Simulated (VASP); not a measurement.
Level of theory: PBE GGA, VASP's PBE PAW potentials (set 64) (plane waves; VASP).

VASP ran on this input.

### KPOINTS
```
Automatic mesh
0
Gamma
7 7 7
0 0 0
```

File POSCAR:
```
Ba(CuS)2
1
   -1.9637902912     1.9637902912     6.3251774919
    1.9637902912    -1.9637902912     6.3251774919
    1.9637902912     1.9637902912    -6.3251774919
Ba Cu S
1 2 2
Direct
  0.0000000000   0.0000000000   0.0000000000
  0.7500000000   0.2500000000   0.5000000000
  0.2500000000   0.7500000000   0.5000000000
  0.6396660872   0.6396660872   0.0000000000
  0.3603339128   0.3603339128   0.0000000000
```

### INCAR
```
ALGO=Normal
GGA=PE
LCHARG=.True.
NELM=100
PREC=Accurate
LMAXMIX=4
LWAVE=.False.
SYSTEM=Ba(CuS)2
SIGMA=0.05
LREAL=.False.   ! projection in real space or not
EDIFF=1E-6   ! SCF stop (eV)
ENCUT=400   ! plane-wave cut-off (eV)
ISMEAR=0   ! Gaussian
LASPH=.True.   ! aspherical one-centre terms
```

POTCAR, in this order: Ba_sv Cu S (PBE.64 set). Program: vasp_std.

Problem. Estimate the energy per atom (σ→0).

Solution. 
energy per atom (σ→0): -4.440 eV/atom

### OSZICAR
```
...
DAV:  12    -0.222015603552E+02    0.39582E-02   -0.21282E-02  3408   0.294E+00    0.175E-01
DAV:  13    -0.222018433615E+02   -0.28301E-03   -0.40762E-03  3238   0.487E-01    0.137E-01
DAV:  14    -0.222018257190E+02    0.17643E-04   -0.83091E-05  3172   0.695E-02    0.979E-02
DAV:  15    -0.222017754047E+02    0.50314E-04   -0.12399E-04  3768   0.146E-01    0.477E-02
DAV:  16    -0.222017708150E+02    0.45897E-05   -0.51735E-05  3288   0.696E-02    0.254E-02
DAV:  17    -0.222017697043E+02    0.11106E-05   -0.51376E-06  2872   0.246E-02    0.773E-03
DAV:  18    -0.222017701052E+02   -0.40090E-06   -0.51582E-06  2896   0.201E-02
   1 F= -.22201770E+02 E0= -.22201770E+02  d E =-.564529E-14
```

The structure comes from a computed database's BaCu2S2 entry (I4/mmm); how it stands against other phases isn't given here. It was relaxed first.
